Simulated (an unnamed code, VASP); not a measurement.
**Cross-check of Mo2N between VASP and the unnamed code**

One calculation is typed for both programs; each brings its own data sets. How far apart do they land? Of the first pair: The cell is taken from a series of runs on this material, whose earlier steps may have relaxed, scaled, displaced or heated it; both programs get it as it stands.

Main program and level: unnamed code; plane waves, with VASP 6.6.1 beside it; PBE.

### Step 1. The structure

The cell holds 3 atoms: 1 N and 2 Mo. Its edges and angles: a = 2.950 Å, b = 2.950 Å, c = 20.000 Å, α = 90.0°, β = 90.0°, γ = 120.0°. Vacuum lies along c.

As a file:

```xyz
3
Lattice="2.9500 0.0000 0.0000 -1.4750 2.5548 0.0000 0.0000 0.0000 20.0000" Properties=species:S:1:pos:R:3
N     0.0000    0.0000   10.0000
Mo    0.0000    1.7032   11.2000
Mo    1.4750    0.8516    8.8000
```

### Step 2. VASP: single point, PBE, pair 1

A single point takes one fixed geometry, so differences don't come from the geometry; what else differs is listed under the comparison.

Lines of VASP's logs that name or quote its potential files are left out.

Input file INCAR:

```
SYSTEM = Mo2N
PREC = Accurate
ENCUT = 520
EDIFF = 1E-06
NELM = 120
ISMEAR = 0
SIGMA = 0.1
LREAL = .FALSE.
ALGO = Normal
GGA = PE
NBANDS = 22
LASPH = .TRUE.
LORBIT = 11
LWAVE = .FALSE.
LCHARG = .FALSE.
ISIF = 2
LDIPOL = .TRUE.
IDIPOL = 3
DIPOL = 0.5 0.5 0.5
LVHAR = .TRUE.
GGA_COMPAT = .FALSE.
NELMDL = -8
KPAR = 2
```

Input file POSCAR:

```
Mo2N
1.0
    2.9500000000      0.0000000000      0.0000000000
   -1.4750000000      2.5547700000      0.0000000000
    0.0000000000      0.0000000000     20.0000000000
N Mo
1 2
Direct
    0.0000000000      0.0000000000      0.5000000000
    0.3333333333      0.6666666667      0.5600000000
    0.6666666667      0.3333333333      0.4400000000
```

Input file KPOINTS:

```
Automatic mesh
0
Gamma
9 9 1
0 0 0
```

PAW data sets: N and Mo_sv (PBE family, release 64).

Run with:

```bash
$ mpirun -np 2 vasp_std
```

Numbers of over 12 decimals in the logs are rounded to 6 here.

The program printed:

```text
[banner, memory and clock lines left out]
running    2 mpi-ranks, on    1 nodes
 distrk:  each k-point on    1 cores,    2 groups
 distr:  one band on    1 cores,    1 groups

 POSCAR found type information on POSCAR N Mo
 POSCAR found :  2 types and       3 ions
 LDA part: xc-table for (Slater+PW92), standard interpolation
 POSCAR, INCAR and KPOINTS ok, starting setup
 FFT: planning ... GRIDC
 FFT: planning ... GRID_SOFT
 FFT: planning ... GRID
 WAVECAR not read
 entering main loop
       N       E                     dE             d eps       ncg     rms          rms(c)
DAV:   1     0.280337005799E+03    0.28034E+03   -0.19805E+04   712   0.125E+03
DAV:   2    -0.169758112693E+02   -0.29731E+03   -0.28845E+03   660   0.364E+02
DAV:   3    -0.313073780706E+02   -0.14332E+02   -0.13837E+02   676   0.697E+01
DAV:   4    -0.317364780208E+02   -0.42910E+00   -0.41891E+00   654   0.111E+01
DAV:   5    -0.317529965624E+02   -0.16519E-01   -0.16477E-01   708   0.168E+00
DAV:   6    -0.317532509698E+02   -0.25441E-03   -0.25435E-03   634   0.205E-01
DAV:   7    -0.317532631602E+02   -0.12190E-04   -0.12190E-04   710   0.294E-02
DAV:   8    -0.317532632677E+02   -0.10750E-06   -0.10738E-06   468   0.375E-03    0.317E+01
DAV:   9    -0.283664543968E+02    0.33868E+01   -0.25688E+01   600   0.337E+01    0.936E+00
DAV:  10    -0.279623876181E+02    0.40407E+00   -0.35681E+00   600   0.118E+01    0.752E+00
DAV:  11    -0.278290812795E+02    0.13331E+00   -0.60884E-01   590   0.569E+00    0.437E-01
DAV:  12    -0.278285617474E+02    0.51953E-03   -0.27182E-02   570   0.132E+00    0.245E-01
DAV:  13    -0.278281235839E+02    0.43816E-03   -0.20560E-03   658   0.391E-01    0.915E-02
DAV:  14    -0.278280191991E+02    0.10438E-03   -0.47883E-04   644   0.140E-01    0.347E-02
[...]
DAV:  18    -0.278282766155E+02   -0.50684E-04   -0.10914E-05   580   0.144E-02    0.444E-03
DAV:  19    -0.278283007690E+02   -0.24154E-04   -0.36147E-06   486   0.798E-03    0.169E-03
DAV:  20    -0.278283142296E+02   -0.13461E-04   -0.89144E-07   390   0.353E-03    0.899E-04
DAV:  21    -0.278283165554E+02   -0.23258E-05   -0.57326E-07   346   0.159E-03    0.492E-04
DAV:  22    -0.278283237701E+02   -0.72147E-05   -0.35219E-07   358   0.181E-03    0.279E-04
DAV:  23    -0.278283289568E+02   -0.51867E-05   -0.26771E-07   346   0.106E-03    0.133E-04
DAV:  24    -0.278283309943E+02   -0.20375E-05   -0.11611E-07   338   0.611E-04    0.112E-04
DAV:  25    -0.278283314132E+02   -0.41887E-06   -0.23412E-08   294   0.462E-04
   1 F= -.27828331E+02 E0= -.27822236E+02  d E =-.121917E-01
```

OUTCAR, selected parts (step 2):

```text
ion  position               nearest neighbor table
   1  0.000  0.000  0.500-   2 2.08   3 2.08   3 2.08   2 2.08   3 2.08   2 2.08
   2  0.333  0.667  0.560-   1 2.08   1 2.08   1 2.08   3 2.94   3 2.94   3 2.94
   3  0.667  0.333  0.440-   1 2.08   1 2.08   1 2.08   2 2.94   2 2.94   2 2.94

  LATTYP: Found a hexagonal cell.
 ALAT       =     2.9500000000
 C/A-ratio  =     6.7796610169

 Subroutine GETGRP returns: Found 12 space group operations
 (whereof 12 operations were pure point group operations)

The static configuration has the point symmetry D_3d.

 Found     12 irreducible k-points:

   k-points           NKPTS =     12   k-points in BZ     NKDIM =     12   number of bands    NBANDS=     22

   dimension x,y,z NGX =    24 NGY =   24 NGZ =  150
   dimension x,y,z NGXF=    48 NGYF=   48 NGZF=  300

   ENCUT  =  520.0 eV  38.22 Ry    6.18 a.u.   5.49  5.49 37.19*2*pi/ulx,y,z

   NELECT =      33.0000    total number of electrons

 k-points in reciprocal lattice and weights: Automatic mesh
   0.00000000  0.00000000  0.00000000       0.012
   0.11111111  0.00000000  0.00000000       0.074
   0.22222222  0.00000000  0.00000000       0.074
   0.33333333  0.00000000  0.00000000       0.074
   0.44444444  0.00000000  0.00000000       0.074
   0.11111111  0.11111111  0.00000000       0.074
   0.22222222  0.11111111  0.00000000       0.148
   0.33333333  0.11111111  0.00000000       0.148
   0.44444444  0.11111111  0.00000000       0.074
   0.22222222  0.22222222  0.00000000       0.074
   0.33333333  0.22222222  0.00000000       0.148
   0.33333333  0.33333333  0.00000000       0.025

 dipolmoment           0.000000      0.000000      0.000000 electrons x Angstroem

 average (electrostatic) potential at core
       1 -71.9296       2 -82.8874       3 -82.8874

 E-fermi :  -0.6001

 k-point     1 :       0.0000    0.0000    0.0000
  band No.  band energies     occupation
    ...
     15      -2.1438      2.00000
     16      -1.8078      2.00000
     17      -1.3643      2.00000
     18      -0.5670      0.63941
     19      -0.5670      0.63934
     20       0.1139      0.00000
     21       0.1140      0.00000
     22       0.1399      0.00000

 k-point     2 :       0.1111    0.0000    0.0000
  band No.  band energies     occupation
    ...
     15      -1.9226      2.00000
     16      -1.8558      2.00000
     17      -1.4752      2.00000
     18      -0.7161      1.89921
     19      -0.5986      0.98297
     20       0.0368      0.00000
     21       0.4552      0.00000
     22       1.4064      0.00000

 k-point     3 :       0.2222    0.0000    0.0000
  band No.  band energies     occupation
    ...
     13      -3.8992      2.00000
     14      -2.5553      2.00000
     15      -2.4169      2.00000
     16      -1.1514      2.00000
     17      -1.1404      2.00000
     18      -0.3892      0.00286
     19      -0.1601      0.00000
     20       0.2828      0.00000
     21       0.7977      0.00000
     22       2.6638      0.00000

  Total       -1.1764403     -1.1764358      2.0911892      0.0000000      0.0000000      0.0000000
  in kB      -12.5047974    -12.5047491     22.2279851      0.0000000      0.0000000      0.0000000
  external PRESSURE =      -0.9271871 kB  Pullay stress =       0.0000000 kB

  energy-cutoff  :      520.00
  volume of cell :      150.73
      direct lattice vectors                 reciprocal lattice vectors
     2.950000000  0.000000000  0.000000000     0.338983051  0.195712334  0.000000000
    -1.475000000  2.554770000  0.000000000     0.000000000  0.391424668  0.000000000
     0.000000000  0.000000000 20.000000000     0.000000000  0.000000000  0.050000000

 POSITION                                       TOTAL-FORCE (eV/Angst)
 -----------------------------------------------------------------------------------
      0.00000      0.00000     10.00000         0.000000      0.000000      0.000000
     -0.00000      1.70318     11.20000         0.000000     -0.000000      0.883091
      1.47500      0.85159      8.80000        -0.000000      0.000000     -0.883091
 -----------------------------------------------------------------------------------
    total drift:                               -0.000000      0.000000      0.000000

  FREE ENERGIE OF THE ION-ELECTRON SYSTEM (eV)
  ---------------------------------------------------
  free  energy   TOTEN  =       -27.8283314132 eV

  energy  without entropy=      -27.8161396694  energy(sigma->0) =      -27.82223554

 vacuum level on the upper side and lower side of the slab         4.394         4.394

 total charge
# of ion       s       p       d       tot
------------------------------------------
    1        1.258   2.488   0.000   3.746
    2        2.283   6.186   3.946  12.414
    3        2.283   6.186   3.946  12.414
--------------------------------------------------
tot          5.823  14.859   7.891  28.574

[... 3 further parts left out ...]
```

This run has no spin polarisation, so a moment on Mo, if there is one, isn't seen. Its electron count is odd, so without a moment it is a metal by construction.

### Step 3. The unnamed code: single point, PBE, pair 1

The unnamed code runs on its PAW soft_1 files.

The same cell, functional, mesh and smearing now go to the unnamed code, which takes its cutoff from its data sets.

Input file input.yaml:

```yaml
crystal:
  lattice:
    - [2.95, 0.0, 0.0]
    - [-1.475, 2.55477, 0.0]
    - [0.0, 0.0, 20.0]
  atoms:
    - { symbol: "N", position: [0.0, 0.0, 0.5] }
    - { symbol: Mo, position: [0.333333, 0.666667, 0.56] }
    - { symbol: Mo, position: [0.666667, 0.333333, 0.44] }
  periodic: [true, true, false]
kpoints:
  mp_grid: { grid: [9, 9, 1] }
hamiltonian:
  xc: pbe
  pseudopotentials: { kind: paw, paw: { folder: soft_1 } }
scf:
  occupations: { method: gaussian, width: 0.1 }
output:
  forces: true
  stress: true
  eigenvalues: true
```

Run with:

```bash
$ dft run input.yaml --threads 4 --pin off --max-ram 16384MiB --backend cpu --events-out ev --progress --plain --runs-dir out
```

The program printed:

```text
Warning: crystal.periodic: the lattice vector that does not repeat stood 0.000° off the slab's normal, 20.000 Å along it as the deck builds it. The run solves the slab on a vector along the normal, 28.600 Å long, with every atom where it was (on the deck's vector they left 17.60 Å outside them, and the widest stretch free of ions among them is 1.20 Å). A fractional position that the run reports is one of the run's ce [...]
Warning: the atoms were moved onto the symmetric positions of the space group found under crystal.symmetry.tolerance 1.0e-5 (fractional; no operation is sought that the atoms, as they stand in a round, miss by more than twice it, and no atom is moved by as much as it), and the run uses the moved positions. Before a round's move an operation carried an atom to 2.95e-6 Å from where it should land, the largest such dist [...]
crystal.periodic: the lattice vector that does not repeat stood 0.000° off the slab's normal, 20.000 Å along it as the deck builds it. The run solves the slab on a vector along the normal, 28.600 Å long, with every atom where it was (on the deck's vector they left 17.60 Å outside them, and the widest stretch free of ions among them is 1.20 Å). A fractional position that the run reports is one of the run's cell, which [...]
Engine: dft, aarch64-unknown-linux-gnu
Pseudopotentials: kind: paw
Pseudopotential: N, paw, valence charge 5, recommended cutoff 420 eV (normal), soft_1/N.paw
Pseudopotential: Mo, paw, valence charge 14, recommended cutoff 420 eV (normal), soft_1/Mo.paw
Functional definition: PBE
  parameter kappa = 0.804
  parameter beta = 0.066725
  exchange = pbe_x(kappa = kappa, mu = beta*pi^2/3)
  correlation = pbe_c(beta = beta)
Crystal: 3 atoms, lattice volume = 215.546 Å³
Basis set: ecut = 420 eV, 4139 PW (Γ), exchange–correlation on 40×40×384 points (8 copies of the dense FFT grid, shifted against one another)
Bands: 21, of which v1, the nominal top of the filled ones, is band 17 counted from 1 (16 counted from 0)
Symmetry: 12 space group operations
Space group: P-3m1 (ITA 164), of the structure as read, at distance tolerance 6.0e-5 Å
k-points: 12 of 81
Non-local potential: N, projectors of the file, l = 0: 2, l = 1: 2, l = 2: 1
Non-local potential: Mo, projectors of the file, l = 0: 3, l = 1: 2, l = 2: 2, l = 3: 1
PAW form: soft (Blöchl's): semilocal exchange-correlation on the pseudo side does not see the compensation charge
PAW one-centre angular grid: N, 110 points (default); XC on 64 Gauss nodes
PAW one-centre angular grid: Mo, 590 points (default); XC on 64 Gauss nodes
Initial density: superposition of atomic densities (neutral atoms: chi_scale 0, normalization atom)
Initial wavefunctions: pseudopotential atomic-orbital guess
Functional: x = pbe(κ = 0.804, μ = 0.219515), c = pbe(β = 0.066725)
SCF iter   1: F=—  HF=-10297.543039 eV  |F-HF|=—  |Δ(HF+E_count)|=         —  Δρ=7.39e-2  dr2=1.71e1  ethr=3.10e-3  ⟨swp⟩=12.0  Hψ=2058  notcnv=0
preconditioner: auto → LDOS  [metal: Δε(μ)=0.058 eV  Ē_g=8.214 eV  σ=0.100 eV  W_gap=0.30  n_scr=18 (ndim 8)  ℏωp=10.4 eV  f_vac=0.746  D(μ)=2.22/eV (n_scr^D=12)  β→1.0]
SCF iter   2: F=—  HF=-10297.883946 eV  |F-HF|=—  |Δ(HF+E_count)|=   3.41e-1  Δρ=8.74e-2  dr2=2.20e1  ethr=3.10e-3  ⟨swp⟩=6.2  Hψ=942  notcnv=0  defer=6
SCF iter   3: F=—  HF=-10293.686826 eV  |F-HF|=—  |Δ(HF+E_count)|=    4.20e0  Δρ=9.67e-3  dr2=1.02e-1  ethr=3.10e-3  ⟨swp⟩=4.8  Hψ=871  notcnv=0  defer=5
SCF iter   4: F=—  HF=-10293.702983 eV  |F-HF|=—  |Δ(HF+E_count)|=   1.62e-2  Δρ=4.18e-3  dr2=4.69e-2  ethr=3.11e-4  ⟨swp⟩=3.6  Hψ=729  notcnv=0  defer=4
SCF iter   5: F=—  HF=-10293.689288 eV  |F-HF|=—  |Δ(HF+E_count)|=   1.37e-2  Δρ=1.06e-3  dr2=1.12e-3  ethr=1.42e-4  ⟨swp⟩=3.4  Hψ=590  notcnv=0  defer=4
SCF iter   6: F=—  HF=-10293.689284 eV  |F-HF|=—  |Δ(HF+E_count)|=   3.37e-6  Δρ=3.18e-4  dr2=2.91e-4  ethr=3.38e-6  ⟨swp⟩=3.9  Hψ=629  notcnv=0  defer=4
SCF iter   7: F=—  HF=-10293.689372 eV  |F-HF|=—  |Δ(HF+E_count)|=   8.76e-5  Δρ=8.39e-5  dr2=1.26e-5  ethr=8.81e-7  ⟨swp⟩=4.2  Hψ=565  notcnv=0  defer=4
SCF iter   8: F=—  HF=-10293.689527 eV  |F-HF|=—  |Δ(HF+E_count)|=   1.55e-4  Δρ=2.70e-5  dr2=6.46e-7  ethr=3.83e-8  ⟨swp⟩=3.6  Hψ=565  notcnv=0  defer=4
SCF iter   9: F=-10293.689529 eV  HF=-10293.689529 eV  |F-HF|=1.20e-8  |Δ(HF+E_count)|=   1.12e-6  Δρ=7.43e-6  dr2=6.84e-8  ethr=3.03e-10  ⟨swp⟩=17.0  Hψ=1988  notcnv=0
SCF 1 converged in 9 iterations: F = -10293.689529 eV  dr2 = 6.84e-8
  greatest PAW one-centre occupation: 0.999 electrons in one spin orbital (limit 2), on the Mo atom at site 2 (counted from 0), in its partial waves of l = 0
SCF converged after 9 iterations
Free energy (F): -10293.689529 eV
Harris-Foulkes:  -10293.689529 eV  (|F-HF|=1.20e-8)
Internal energy: -10293.677198 eV  (E = F + TS)
E sigma→0 (E₀):  -10293.683364 eV
Entropy (-TS):   -0.012330 eV (-4.110 meV/atom)
Fermi energy:    -4.996964 eV
--- Per-component energies (eV) ---
  E_band       = -931.705284
  E_kinetic    = 970.832425
  E_local      = -77251.678368  (includes V_loc(G=0)·N_el)
  E_nonlocal   = 333.986859
  E_hartree    = 37932.709239
  E_xc         = -408.766698
  E_vxc        = -510.647579  (∫ρ·V_xc dr)
  E_paw        = -6551.924245  (= ΣΔE_a)
  E_vpaw       = -339.615968  (= ΣTr[D̂ρ^β])
  E_aug_tail   = 0.001030  (compensation charges beyond the density's cutoff)
  E_ewald      = 34681.162560
  E_smearing   = -0.012330  (= −TS)
  E_closure    = -0.000000  (closes the sum)
  Σ components = -10293.689529   (vs F -10293.689529, Δ=0.00e0)
--- Forces (eV/Å), atoms counted from 1 ---
  atom   1  N      0.00000000    -0.00000000     0.00000000
  atom   2  Mo     0.00000000     0.00000000     0.83391984
  atom   3  Mo     0.00000000    -0.00000000    -0.83391984
  max |Σ_I F_I| component: 5.18e-31 eV/Å
--- 2D stress c σ (N/m, compression-positive) ---
       -2.798231       0.000000       0.000000
        0.000000      -2.798231       0.000000
        0.000000       0.000000       0.000000
  P = ½ c Tr σ = -2.7982 N/m
--- Band table (eV; the first three rows and the last of 12) ---
  k-point 0: bands = [... 13 lower, -6.5388, -6.5388, -6.2037, -5.7623, -4.9617, -4.9617, -4.2867, -4.2867]
  k-point 1: bands = [... 13 lower, -7.1019, -6.3190, -6.2506, -5.8724, -5.1124, -4.9952, -4.3618, -3.9445]
  k-point 2: bands = [... 13 lower, -6.9521, -6.8120, -5.5461, -5.5379, -4.7869, -4.5577, -4.1157, -3.6014]
  k-point 11: bands = [... 13 lower, -6.9507, -6.9507, -5.8387, -4.2525, -4.2525, -3.2589, -3.2589, -1.6090]
```

It took 1.7 s on 4 threads of Arm Neoverse V1, shared host; peak memory 0.44 GiB.

Reading the cycles: dr2 is the Hartree energy of the density residual (eV), the measure of convergence; HF is the Harris–Foulkes estimate of the energy, which meets the free energy F at convergence.

### Step 4. Differences

Known differences besides the potentials themselves: the unnamed code cuts the interaction across the vacuum, VASP repeats the sheet with a dipole correction (LDIPOL); the cutoff is 420 eV in the unnamed code and 520 eV in VASP. Total energies have different zeros and are not compared.

Forces (eV/Å; atoms numbered as in POSCAR):

```tsv
atom	unnamed code x, y, z	VASP x, y, z
N1	0.000, 0.000, 0.000	0.000, 0.000, 0.000
Mo2	0.000, 0.000, 0.834	0.000, 0.000, 0.883
Mo3	0.000, 0.000, -0.834	0.000, 0.000, -0.883
```

The forces differ by 23 meV/Å r.m.s., which is 5.6 % of the r.m.s. force of 0.416 eV/Å (both taken over all components). Where the cell holds vacuum, a pressure given here is an average over it and none of the material.

### Step 5. The unnamed code: relaxation, PBE

The two programs are compared at the cell with which this relaxation starts, whose forces are those of its first step.

The structure compared here is the start of the unnamed-code relaxation; VASP solves that cell, so the two are compared at the walk's first step.

input.yaml, the sections that differ from step 3:

```yaml
crystal:
  lattice:
    - [2.717111079, 0.0, 0.0]
    - [-1.3585555395, 2.3530872193, 0.0]
    - [0.0, 0.0, 28.6]
  atoms:
    - { symbol: "N", position: [0.0, 0.0, 0.3496503497] }
    - { symbol: Mo, position: [0.3333333333, 0.6666666667, 0.399983694] }
    - { symbol: Mo, position: [0.6666666667, 0.3333333333, 0.2993170054] }
  periodic: [true, true, false]
kpoints:
  mp_grid: { grid: [18, 18, 1] }
scf:
  occupations: { method: methfessel_paxton, width: 0.2 }
relax:
  adjacent_minimum: "off"
  f_tol: 0.001
  max_steps: 60
# hamiltonian, output: as in step 3
```

The program printed:

```text
[...]
--- Relaxed structure (4 steps of the walk, 4 accepted, 0 SCFs on fresh bases) ---
  F+E_penalty+E_count = -10293.81102577 eV   max|allowed force component| = 3.523e-4 eV/Å
  cell:  # Å, volume = 182.8569 Å³
    - [2.717111, 0.0, 0.0]
    - [-1.358556, 2.353087, 0.0]
    - [0.0, 0.0, 28.6]
  atoms:
    - { symbol: N, position: [0, 0, 0.3496503497] }
    - { symbol: Mo, position: [0.333333, 0.666667, 0.400643] }
    - { symbol: Mo, position: [0.666667, 0.333333, 0.298658] }
[key lines of the parts left out:]
SCF converged after 4 iterations
Free energy (F): -10293.811026 eV
Fermi energy:    -5.139725 eV
P = ½ c Tr σ = 7.9363 N/m
```

Run time: 9.2 s. Hardware: 4 threads of Arm Neoverse V1, shared host; peak memory 0.44 GiB.

(Part 1 of 2 ends here.)

[Lines on the potential files, build, host, timing and source positions are cut from VASP's logs without a mark.]

[Logs are printed without paths, hosts, clocks, repeated set-up lines and the standing remarks that a program may print on its own settings, such as how far it seeks lower states.]

[Hosts, paths, dates, database ids (printed as entryN), source tags and the programs' standing remarks are cut or masked in the printed files.]

[VASP runs that did not converge can be left out without a line of their own.]
